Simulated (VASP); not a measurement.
OSZICAR of a VASP run on TaN (space group Fm-3m):

**OSZICAR**
```
       N       E                     dE             d eps       ncg     rms          rms(c)
DAV:   1     0.517287645498E+02    0.51729E+02   -0.64578E+03   868   0.885E+02
DAV:   2    -0.222640739446E+02   -0.73993E+02   -0.70419E+02   960   0.241E+02
DAV:   3    -0.243824513109E+02   -0.21184E+01   -0.20756E+01  1048   0.382E+01
DAV:   4    -0.244105575812E+02   -0.28106E-01   -0.27980E-01   948   0.347E+00
DAV:   5    -0.244109029026E+02   -0.34532E-03   -0.34529E-03  1032   0.319E-01    0.235E+01
DAV:   6    -0.219191907021E+02    0.24917E+01   -0.10230E+01   956   0.287E+01    0.108E+01
DAV:   7    -0.218155031511E+02    0.10369E+00   -0.35889E-01   916   0.521E+00    0.657E+00
DAV:   8    -0.217810557996E+02    0.34447E-01   -0.10713E-01  1004   0.313E+00    0.504E-01
DAV:   9    -0.217790395936E+02    0.20162E-02   -0.90358E-03   940   0.761E-01    0.230E-01
DAV:  10    -0.217789040815E+02    0.13551E-03   -0.97585E-04   988   0.350E-01    0.489E-02
DAV:  11    -0.217788737983E+02    0.30283E-04   -0.12840E-04   956   0.969E-02    0.119E-02
DAV:  12    -0.217788731749E+02    0.62344E-06   -0.38404E-06   928   0.189E-02
   1 F= -.21778873E+02 E0= -.21776141E+02  d E =-.546356E-02
```

**Question.** Which electronic solver shows in the log?

**Answer.** It is blocked Davidson (ALGO = Normal, or the opening steps of other solvers). The INCAR had ALGO = Normal.

**Question.** Can the final energy be trusted as converged?

**Answer.** Only as far as the electronic loop goes: it met EDIFF = 1E-6 well within NELM = 100 (PBE GGA, plane waves, VASP's PBE PAW potentials (set 64)). That doesn't show convergence with the basis. The cutoff here is 280 eV, against 400 eV in the base run, which is coarse for nitrogen, so the energy shouldn't be trusted as converged with cutoff.

The structure comes from a computed database's TaN entry; how it stands against other phases isn't given here. The cell was not relaxed at this level. The run is one of a series of settings (ENCUT = 280 against the base run), some of them coarse on purpose.
